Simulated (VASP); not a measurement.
Computed with PBEsol GGA, VASP's PBE PAW potentials (set 64) (plane waves; VASP).

The input files of a VASP run:

### KPOINTS
```
kpoints
0
G
  7 7 6
```

**POSCAR**
```
SnO
1
    3.7906337445     0.0000000000     0.0000000000
    0.0000000000     3.7906337445     0.0000000000
    0.0000000000    -0.0000000000     4.6922624935
Sn O
2 2
Direct
  0.5000000000   1.0000000000   0.7516128518
  0.0000000000   0.5000000000   0.2483871482
  0.5000000000   0.5000000000   0.0000000000
  0.0000000000   0.0000000000   0.0000000000
```

**INCAR**
```
ALGO=Normal
EDIFF=1E-6
EDIFFG=-0.02
ENCUT=520
GGA=PS
IBRION=2
ISIF=3
ISMEAR=1
LASPH=.TRUE.
LCHARG=.FALSE.
LMAXMIX=4
LREAL=.FALSE.
LWAVE=.FALSE.
NELM=100
NSW=60
PREC=Accurate
SIGMA=0.1
SYSTEM=SnO
```

POTCAR, in this order: Sn_d O (PBE.64 set). Program: vasp_std.

The resulting files:

OSZICAR:
```
       N       E                     dE             d eps       ncg     rms          rms(c)
DAV:   1     0.393615859599E+03    0.39362E+03   -0.20573E+04  1944   0.258E+03
DAV:   2     0.280908798193E+02   -0.36552E+03   -0.35951E+03  2048   0.576E+02
DAV:   3    -0.252626391652E+02   -0.53354E+02   -0.52833E+02  2312   0.192E+02
DAV:   4    -0.273623249246E+02   -0.20997E+01   -0.20974E+01  2200   0.421E+01
DAV:   5    -0.274190408922E+02   -0.56716E-01   -0.56700E-01  2440   0.715E+00    0.108E+01
DAV:   6    -0.242676703732E+02    0.31514E+01   -0.21120E+01  3256   0.503E+01    0.462E+00
DAV:   7    -0.242418819580E+02    0.25788E-01   -0.19665E+00  2208   0.921E+00    0.247E+00
DAV:   8    -0.242312203885E+02    0.10662E-01   -0.52905E-01  2816   0.510E+00    0.100E+00
DAV:   9    -0.242084069862E+02    0.22813E-01   -0.16100E-01  2960   0.400E+00    0.236E-01
DAV:  10    -0.242103305924E+02   -0.19236E-02   -0.20697E-02  2864   0.136E+00    0.220E-01
DAV:  11    -0.242091863554E+02    0.11442E-02   -0.68426E-03  3008   0.796E-01    0.231E-02
DAV:  12    -0.242092764094E+02   -0.90054E-04   -0.83277E-04  2056   0.177E-01    0.474E-02
DAV:  13    -0.242092552381E+02    0.21171E-04   -0.57086E-05  3024   0.782E-02    0.179E-02
DAV:  14    -0.242092495430E+02    0.56951E-05   -0.27869E-05  2784   0.385E-02    0.368E-03
DAV:  15    -0.242092495985E+02   -0.55428E-07   -0.24475E-06  1696   0.114E-02
   1 F= -.24209250E+02 E0= -.24209069E+02  d E =-.242092E+02
       N       E                     dE             d eps       ncg     rms          rms(c)
DAV:   1    -0.242197787197E+02   -0.10529E-01   -0.50286E-01  2976   0.794E+00    0.608E-01
DAV:   2    -0.242126157032E+02    0.71630E-02   -0.29552E-02  2616   0.197E+00    0.220E-01
DAV:   3    -0.242112033929E+02    0.14123E-02   -0.30462E-03  2536   0.115E+00    0.952E-02
DAV:   4    -0.242109432936E+02    0.26010E-03   -0.97607E-04  2912   0.515E-01    0.227E-02
DAV:   5    -0.242109290883E+02    0.14205E-04   -0.22886E-04  2672   0.182E-01    0.109E-02
DAV:   6    -0.242109264704E+02    0.26178E-05   -0.16275E-05  3048   0.513E-02    0.594E-03
DAV:   7    -0.242109260290E+02    0.44139E-06   -0.19091E-06  1320   0.204E-02
   2 F= -.24210926E+02 E0= -.24210765E+02  d E =-.167643E-02
       N       E                     dE             d eps       ncg     rms          rms(c)
DAV:   1    -0.242253070265E+02   -0.14381E-01   -0.77808E-01  2968   0.989E+00    0.750E-01
DAV:   2    -0.242143903748E+02    0.10917E-01   -0.44723E-02  2592   0.244E+00    0.272E-01
DAV:   3    -0.242122113933E+02    0.21790E-02   -0.46652E-03  2504   0.143E+00    0.116E-01
DAV:   4    -0.242118299227E+02    0.38147E-03   -0.14802E-03  2904   0.625E-01    0.277E-02
DAV:   5    -0.242118101348E+02    0.19788E-04   -0.34280E-04  2688   0.224E-01    0.134E-02
DAV:   6    -0.242118061966E+02    0.39382E-05   -0.24807E-05  3160   0.635E-02    0.733E-03
DAV:   7    -0.242118056222E+02    0.57437E-06   -0.31700E-06  1608   0.259E-02
   3 F= -.24211806E+02 E0= -.24211803E+02  d E =-.255602E-02
       N       E                     dE             d eps       ncg     rms          rms(c)
DAV:   1    -0.242119616646E+02   -0.15547E-03   -0.84109E-03  2960   0.102E+00    0.783E-02
DAV:   2    -0.242118444241E+02    0.11724E-03   -0.48715E-04  2608   0.253E-01    0.284E-02
DAV:   3    -0.242118208661E+02    0.23558E-04   -0.50491E-05  2520   0.150E-01    0.122E-02
DAV:   4    -0.242118160613E+02    0.48048E-05   -0.16103E-05  2920   0.650E-02    0.291E-03
DAV:   5    -0.242118151025E+02    0.95879E-06   -0.33397E-06  1568   0.231E-02
   4 F= -.24211815E+02 E0= -.24211831E+02  d E =-.256550E-02
       N       E                     dE             d eps       ncg     rms          rms(c)
DAV:   1    -0.242136164624E+02   -0.18004E-02   -0.10795E-01  2936   0.282E+00    0.235E-01
DAV:   2    -0.242124599073E+02    0.11566E-02   -0.42018E-03  2488   0.711E-01    0.106E-01
DAV:   3    -0.242122108138E+02    0.24909E-03   -0.43773E-04  2576   0.402E-01    0.480E-02
DAV:   4    -0.242121520407E+02    0.58773E-04   -0.13392E-04  2952   0.186E-01    0.113E-02
DAV:   5    -0.242121504499E+02    0.15908E-05   -0.41691E-05  2712   0.782E-02    0.577E-03
DAV:   6    -0.242121497981E+02    0.65173E-06   -0.56821E-06  1976   0.222E-02
   5 F= -.24212150E+02 E0= -.24212183E+02  d E =-.334696E-03
       N       E                     dE             d eps       ncg     rms          rms(c)
DAV:   1    -0.242256581948E+02   -0.13508E-01   -0.97722E-01  2936   0.856E+00    0.702E-01
DAV:   2    -0.242153344502E+02    0.10324E-01   -0.37373E-02  2480   0.210E+00    0.316E-01
DAV:   3    -0.242130979104E+02    0.22365E-02   -0.37903E-03  2544   0.118E+00    0.142E-01
DAV:   4    -0.242125933221E+02    0.50459E-03   -0.11709E-03  2928   0.551E-01    0.327E-02
DAV:   5    -0.242125885029E+02    0.48192E-05   -0.37153E-04  2744   0.236E-01    0.174E-02
DAV:   6    -0.242125833445E+02    0.51584E-05   -0.57123E-05  2904   0.687E-02    0.605E-03
DAV:   7    -0.242125834094E+02   -0.64825E-07   -0.55750E-06  1976   0.182E-02
   6 F= -.24212583E+02 E0= -.24212664E+02  d E =-.768307E-03
       N       E                     dE             d eps       ncg     rms          rms(c)
DAV:   1    -0.242161823752E+02   -0.35990E-02   -0.89808E-02  2376   0.429E+00    0.369E-01
DAV:   2    -0.242133136013E+02    0.28688E-02   -0.12327E-02  2536   0.114E+00    0.136E-01
DAV:   3    -0.242128478982E+02    0.46570E-03   -0.97633E-04  2376   0.642E-01    0.615E-02
DAV:   4    -0.242127342310E+02    0.11367E-03   -0.31384E-04  2568   0.323E-01    0.161E-02
DAV:   5    -0.242127285541E+02    0.56769E-05   -0.10406E-04  2704   0.122E-01    0.955E-03
DAV:   6    -0.242127259217E+02    0.26324E-05   -0.13735E-05  2824   0.370E-02    0.294E-03
DAV:   7    -0.242127258568E+02    0.64876E-07   -0.94305E-07  1048   0.868E-03
   7 F= -.24212726E+02 E0= -.24212814E+02  d E =-.142447E-03
```

File OUTCAR:
```
------------------------ aborting loop because EDIFF is reached ----------------------------------------
  FORCE on cell =-STRESS in cart. coord.  units (eV):
  Direction    XX          YY          ZZ          XY          YZ          ZX
  --------------------------------------------------------------------------------------
  Total       -0.0081296     -0.0081296      0.0075865      0.0000000      0.0000000      0.0000000
  in kB       -0.1895458     -0.1895458      0.1768843      0.0000000      0.0000000      0.0000000
  external PRESSURE =      -0.0674024 kB  Pullay stress =       0.0000000 kB
  volume of cell :       68.72
      direct lattice vectors                 reciprocal lattice vectors
     3.808912244  0.000000000  0.000000000     0.262542147  0.000000000  0.000000000
     0.000000000  3.808912244  0.000000000     0.000000000  0.262542147  0.000000000
     0.000000000 -0.000000000  4.736548565     0.000000000 -0.000000000  0.211124194
 POSITION                                       TOTAL-FORCE (eV/Angst)
 -----------------------------------------------------------------------------------
      1.90446     -0.00000      3.58260        -0.000000      0.000000     -0.004068
      0.00000      1.90446      1.15395         0.000000     -0.000000      0.004068
      1.90446      1.90446      0.00000        -0.000000      0.000000      0.000000
      0.00000     -0.00000      0.00000         0.000000     -0.000000      0.000000
 -----------------------------------------------------------------------------------
    total drift:                                0.000000      0.000000      0.000000
  FREE ENERGIE OF THE ION-ELECTRON SYSTEM (eV)
  ---------------------------------------------------
  free  energy   TOTEN  =       -24.2127258568 eV

  energy  without entropy=      -24.2129904835  energy(sigma->0) =      -24.21281407

 reached required accuracy - stopping structural energy minimisation
```
(Selected blocks of OUTCAR.)

### CONTCAR
```
SnO
   1.00000000000000
     3.8089122440409224    0.0000000000000000    0.0000000000000000
     0.0000000000000000    3.8089122440409224    0.0000000000000000
     0.0000000000000000   -0.0000000000000000    4.7365485648853740
  Sn              O
     2     2
Direct
     0.5000000000000000    0.0000000000000000    0.7563732526356376
     0.0000000000000000    0.5000000000000000    0.2436267473643625
     0.5000000000000000    0.5000000000000000    0.0000000000000000
     0.0000000000000000    0.0000000000000000    0.0000000000000000
```

OUTCAR:
```
 val. band max:        7.2106557438   @ k =   0.0000   0.0000   0.0000

 cond. band min:       7.3483764233   @ k =   0.4286   0.4286   0.0000


 Fermi energy:         7.2666291473

 k-point     1 :       0.0000    0.0000    0.0000
  band No.  band energies     occupation
      1     -14.6934      2.00000
      2     -14.2574      2.00000
      3     -14.2574      2.00000
      4     -14.2460      2.00000
      5     -14.2066      2.00000
      6     -14.2031      2.00000
      7     -14.1443      2.00000
      8     -14.1436      2.00000
      9     -14.1204      2.00000
     10     -14.1204      2.00000
     11     -12.9459      2.00000
     12     -10.2322      2.00000
     13      -0.4064      2.00000
     14       0.3655      2.00000
     15       0.9028      2.00000
     16       0.9028      2.00000
     17       3.7478      2.00000
     18       4.0522      2.00000
     19       4.0522      2.00000
     20       7.2107      1.80225
     21       9.3544      0.00000
     22      11.7492      0.00000
     23      11.7492      0.00000
     24      11.7903      0.00000

 k-point     2 :       0.1429    0.0000    0.0000
  band No.  band energies     occupation
      1     -14.6819      2.00000
      2     -14.2532      2.00000
      3     -14.2517      2.00000
      4     -14.2513      2.00000
      5     -14.2079      2.00000
      6     -14.2076      2.00000
      7     -14.1951      2.00000
      8     -14.1488      2.00000
      9     -14.1258      2.00000
     10     -14.1211      2.00000
     11     -12.7652      2.00000
     12     -10.3369      2.00000
     13      -0.5106      2.00000
     14       0.4062      2.00000
     15       1.0269      2.00000
     16       1.0383      2.00000
     17       3.4465      2.00000
     18       3.8678      2.00000
     19       3.8727      2.00000
     20       7.1893      1.96579
     21       9.9338      0.00000
     22      10.4730      0.00000
     23      11.8801      0.00000
     24      12.2437      0.00000
...
```

Without a dispersion term in the relaxation, distances and binding between the weakly bound layers, chains or molecules are unreliable, and so is what depends on them. Unless said otherwise, spin-orbit coupling is left out, though it shifts the bands of the heavy elements here.

The compound is SnO in the litharge structure. This run relaxes it. Symmetry was kept, so distortions that lower it aren't found. The start is the result of an earlier pass. The band edges printed are those on the 7×7×6 mesh, which misses the point M (½, ½, 0), where litharge SnO has its conduction band minimum. The gap between them is thus too large for this level, and on a mesh with M it may close.
